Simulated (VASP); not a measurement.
Level of theory: PBE GGA, VASP's PBE PAW potentials (set 64) (plane waves; VASP).

Input for VASP

INCAR:
```
SYSTEM = CsI
PREC = Accurate; ENCUT = 400; LREAL = .FALSE.
LASPH = .TRUE.
EDIFF = 1E-7; NELM = 100; ALGO = Normal
LMAXMIX = 4
ISMEAR = 0; SIGMA = 0.05
GGA = PE
IBRION = 2; NSW = 40; ISIF = 3
EDIFFG = -0.001
LWAVE = .FALSE.; LCHARG = .FALSE.
```

### POSCAR
```
CsI
1
    4.6614000000     0.0000000000     0.0000000000
    0.0000000000     4.6614000000     0.0000000000
    0.0000000000     0.0000000000     4.6614000000
Cs I
1 1
Direct
  0.0257433389   0.0107263912   0.0000000000
  0.5000000000   0.5000000000   0.5000000000
```

### KPOINTS
```
kpoints
0
gamma
  5 5 5
0 0 0
```

POTCAR, in this order: Cs_sv I (PBE.64 set). Program: vasp_std.

Output of the run:

**OSZICAR**
```
...
DAV:   3    -0.544100468995E+01    0.79596E-02   -0.20723E-02  1108   0.843E-01    0.154E-01
DAV:   4    -0.544081879286E+01    0.18590E-03   -0.66801E-04  1168   0.180E-01    0.138E-01
DAV:   5    -0.544080231367E+01    0.16479E-04   -0.13567E-04  1116   0.788E-02    0.224E-02
DAV:   6    -0.544080544725E+01   -0.31336E-05   -0.54218E-06  1284   0.174E-02    0.978E-03
DAV:   7    -0.544080589222E+01   -0.44497E-06   -0.19009E-06  1136   0.922E-03    0.328E-03
DAV:   8    -0.544080610848E+01   -0.21627E-06   -0.17785E-07   976   0.306E-03    0.828E-04
DAV:   9    -0.544080595155E+01    0.15693E-06   -0.40454E-08   648   0.137E-03    0.270E-04
DAV:  10    -0.544080591063E+01    0.40918E-07   -0.50540E-09   620   0.594E-04
   6 F= -.54408059E+01 E0= -.54408059E+01  d E =-.135364E-02
       N       E                     dE             d eps       ncg     rms          rms(c)
DAV:   1    -0.545196395115E+01   -0.11158E-01   -0.20275E+00   956   0.886E+00    0.518E-01
DAV:   2    -0.544613670085E+01    0.58273E-02   -0.56780E-02  1076   0.166E+00    0.303E-01
DAV:   3    -0.544222403058E+01    0.39127E-02   -0.94348E-03  1092   0.564E-01    0.934E-02
DAV:   4    -0.544206459416E+01    0.15944E-03   -0.42059E-04  1160   0.135E-01    0.879E-02
DAV:   5    -0.544204404646E+01    0.20548E-04   -0.73771E-05  1096   0.576E-02    0.149E-02
DAV:   6    -0.544204446353E+01   -0.41707E-06   -0.30975E-06  1160   0.133E-02    0.672E-03
DAV:   7    -0.544204510329E+01   -0.63975E-06   -0.96562E-07  1108   0.684E-03    0.170E-03
DAV:   8    -0.544204509462E+01    0.86620E-08   -0.60601E-08   796   0.188E-03
   7 F= -.54420451E+01 E0= -.54420451E+01  d E =-.259283E-02
       N       E                     dE             d eps       ncg     rms          rms(c)
DAV:   1    -0.544457475477E+01   -0.25297E-02   -0.28324E-01   956   0.331E+00    0.225E-01
DAV:   2    -0.544315556606E+01    0.14192E-02   -0.83111E-03  1068   0.631E-01    0.125E-01
DAV:   3    -0.544240642847E+01    0.74914E-03   -0.20129E-03  1088   0.258E-01    0.454E-02
DAV:   4    -0.544239018158E+01    0.16247E-04   -0.45258E-05  1184   0.483E-02    0.397E-02
DAV:   5    -0.544238391084E+01    0.62707E-05   -0.14786E-05  1104   0.259E-02    0.551E-03
DAV:   6    -0.544238405574E+01   -0.14490E-06   -0.70245E-07  1188   0.617E-03    0.279E-03
DAV:   7    -0.544238425988E+01   -0.20414E-06   -0.18121E-07   804   0.313E-03    0.748E-04
DAV:   8    -0.544238423778E+01    0.22098E-07   -0.22701E-08   628   0.129E-03
   8 F= -.54423842E+01 E0= -.54423842E+01  d E =-.339143E-03
       N       E                     dE             d eps       ncg     rms          rms(c)
DAV:   1    -0.544268550222E+01   -0.30124E-03   -0.35864E-02   956   0.118E+00    0.803E-02
DAV:   2    -0.544250637107E+01    0.17913E-03   -0.10489E-03  1080   0.224E-01    0.439E-02
DAV:   3    -0.544241210751E+01    0.94264E-04   -0.25383E-04  1088   0.916E-02    0.163E-02
DAV:   4    -0.544240935910E+01    0.27484E-05   -0.56199E-06  1188   0.171E-02    0.141E-02
DAV:   5    -0.544240772695E+01    0.16321E-05   -0.18665E-06  1092   0.918E-03    0.194E-03
DAV:   6    -0.544240774527E+01   -0.18325E-07   -0.78200E-08   792   0.216E-03
   9 F= -.54424077E+01 E0= -.54424077E+01  d E =-.362651E-03
       N       E                     dE             d eps       ncg     rms          rms(c)
DAV:   1    -0.544285305014E+01   -0.44532E-03   -0.25504E-02   944   0.970E-01    0.895E-02
DAV:   2    -0.544258462792E+01    0.26842E-03   -0.55749E-04  1100   0.171E-01    0.493E-02
DAV:   3    -0.544244795153E+01    0.13668E-03   -0.34034E-04  1112   0.115E-01    0.174E-02
DAV:   4    -0.544244880615E+01   -0.85462E-06   -0.11036E-05  1128   0.229E-02    0.134E-02
DAV:   5    -0.544244963068E+01   -0.82452E-06   -0.23073E-06  1148   0.100E-02    0.190E-03
DAV:   6    -0.544244973486E+01   -0.10418E-06   -0.12145E-07   820   0.258E-03    0.114E-03
DAV:   7    -0.544244971075E+01    0.24107E-07   -0.66891E-08   760   0.209E-03
  10 F= -.54424497E+01 E0= -.54424497E+01  d E =-.419655E-04
       N       E                     dE             d eps       ncg     rms          rms(c)
DAV:   1    -0.544258597268E+01   -0.13624E-03   -0.81973E-03   944   0.550E-01    0.508E-02
DAV:   2    -0.544249916125E+01    0.86811E-04   -0.17925E-04  1100   0.973E-02    0.279E-02
DAV:   3    -0.544245520851E+01    0.43953E-04   -0.10986E-04  1116   0.656E-02    0.988E-03
DAV:   4    -0.544245570971E+01   -0.50119E-06   -0.35507E-06  1128   0.130E-02    0.761E-03
DAV:   5    -0.544245617918E+01   -0.46948E-06   -0.73994E-07  1148   0.568E-03    0.108E-03
DAV:   6    -0.544245621638E+01   -0.37200E-07   -0.39272E-08   668   0.147E-03
  11 F= -.54424562E+01 E0= -.54424562E+01  d E =-.484711E-04
       N       E                     dE             d eps       ncg     rms          rms(c)
DAV:   1    -0.544257084137E+01   -0.11466E-03   -0.37860E-03   944   0.365E-01    0.452E-02
DAV:   2    -0.544249231724E+01    0.78524E-04   -0.10267E-04  1052   0.686E-02    0.231E-02
DAV:   3    -0.544246241620E+01    0.29901E-04   -0.99150E-05  1064   0.572E-02    0.118E-02
DAV:   4    -0.544246179818E+01    0.61802E-06   -0.17670E-06  1128   0.930E-03    0.920E-03
DAV:   5    -0.544246107873E+01    0.71945E-06   -0.81719E-07  1144   0.614E-03    0.130E-03
DAV:   6    -0.544246103293E+01    0.45807E-07   -0.78847E-08   640   0.181E-03
  12 F= -.54424610E+01 E0= -.54424610E+01  d E =-.481655E-05
       N       E                     dE             d eps       ncg     rms          rms(c)
DAV:   1    -0.544246103117E+01    0.47567E-07   -0.13736E-08   596   0.969E-04    0.145E-04
DAV:   2    -0.544246103099E+01    0.18156E-09   -0.16085E-09   572   0.343E-04
  13 F= -.54424610E+01 E0= -.54424610E+01  d E =-.481461E-05
       N       E                     dE             d eps       ncg     rms          rms(c)
DAV:   1    -0.544247439303E+01   -0.13362E-04   -0.10189E-03   944   0.197E-01    0.159E-02
DAV:   2    -0.544246692478E+01    0.74682E-05   -0.29257E-05  1112   0.378E-02    0.869E-03
DAV:   3    -0.544246297190E+01    0.39529E-05   -0.90534E-06  1124   0.185E-02    0.313E-03
DAV:   4    -0.544246309083E+01   -0.11894E-06   -0.34082E-07  1104   0.413E-03    0.248E-03
DAV:   5    -0.544246326320E+01   -0.17237E-06   -0.73460E-08   648   0.194E-03    0.295E-04
DAV:   6    -0.544246326567E+01   -0.24702E-08   -0.11190E-08   608   0.764E-04
  14 F= -.54424633E+01 E0= -.54424633E+01  d E =-.223468E-05
       N       E                     dE             d eps       ncg     rms          rms(c)
DAV:   1    -0.544247452002E+01   -0.11257E-04   -0.96271E-04   944   0.192E-01    0.155E-02
DAV:   2    -0.544246746230E+01    0.70577E-05   -0.27572E-05  1112   0.367E-02    0.844E-03
DAV:   3    -0.544246372615E+01    0.37361E-05   -0.85654E-06  1132   0.180E-02    0.304E-03
DAV:   4    -0.544246384314E+01   -0.11698E-06   -0.31491E-07  1036   0.402E-03    0.237E-03
DAV:   5    -0.544246401746E+01   -0.17432E-06   -0.77843E-08   652   0.202E-03    0.307E-04
DAV:   6    -0.544246401719E+01    0.27092E-09   -0.11441E-08   604   0.792E-04
  15 F= -.54424640E+01 E0= -.54424640E+01  d E =-.298620E-05
       N       E                     dE             d eps       ncg     rms          rms(c)
DAV:   1    -0.544247198260E+01   -0.79651E-05   -0.98953E-04   956   0.196E-01    0.128E-02
DAV:   2    -0.544246792077E+01    0.40618E-05   -0.28871E-05  1068   0.371E-02    0.702E-03
DAV:   3    -0.544246554225E+01    0.23785E-05   -0.61725E-06  1100   0.142E-02    0.250E-03
DAV:   4    -0.544246529924E+01    0.24300E-06   -0.13303E-07   804   0.276E-03    0.199E-03
DAV:   5    -0.544246504000E+01    0.25924E-06   -0.75768E-08   624   0.204E-03    0.405E-04
DAV:   6    -0.544246505427E+01   -0.14263E-07   -0.97471E-09   600   0.821E-04
  16 F= -.54424651E+01 E0= -.54424651E+01  d E =-.103708E-05
```

OUTCAR:
```
------------------------ aborting loop because EDIFF is reached ----------------------------------------
  FORCE on cell =-STRESS in cart. coord.  units (eV):
  Direction    XX          YY          ZZ          XY          YZ          ZX
  --------------------------------------------------------------------------------------
  Total       -0.0003013     -0.0004878     -0.0004919      0.0014510      0.0000000      0.0000000
  in kB       -0.0047418     -0.0076769     -0.0077410      0.0228355      0.0000000      0.0000000
  external PRESSURE =      -0.0067199 kB  Pullay stress =       0.0000000 kB
  volume of cell :      101.81
      direct lattice vectors                 reciprocal lattice vectors
     4.669310630 -0.001403633  0.000000000     0.214164396  0.000063525  0.000000000
    -0.001385071  4.669537756  0.000000000     0.000064376  0.214153979  0.000000000
     0.000000000  0.000000000  4.669226365     0.000000000  0.000000000  0.214168242
 POSITION                                       TOTAL-FORCE (eV/Angst)
 -----------------------------------------------------------------------------------
      0.05964      0.02475      0.00000         0.000574      0.000198      0.000000
      2.39451      2.35936      2.33461        -0.000574     -0.000198      0.000000
 -----------------------------------------------------------------------------------
    total drift:                               -0.000083      0.000042      0.000000
  FREE ENERGIE OF THE ION-ELECTRON SYSTEM (eV)
  ---------------------------------------------------
  free  energy   TOTEN  =        -5.4424650543 eV

  energy  without entropy=       -5.4424650543  energy(sigma->0) =       -5.44246505

 reached required accuracy - stopping structural energy minimisation
```
(Selected blocks of OUTCAR.)

### CONTCAR
```
CsI
   1.00000000000000
     4.6693106300877663   -0.0014036327742106    0.0000000000000000
    -0.0013850713505036    4.6695377559391895    0.0000000000000000
     0.0000000000000000    0.0000000000000000    4.6692263651473489
  Cs              I
     1     1
Direct
     0.0127737203417864    0.0053050399075477    0.0000000000000000
     0.5129696185582135    0.5054213512924545    0.5000000000000000
```

The compound is CsI in the CsCl type structure. In the starting cell atoms are displaced from their ideal sites. This run relaxes it. Symmetry was kept, so distortions that lower it aren't found.
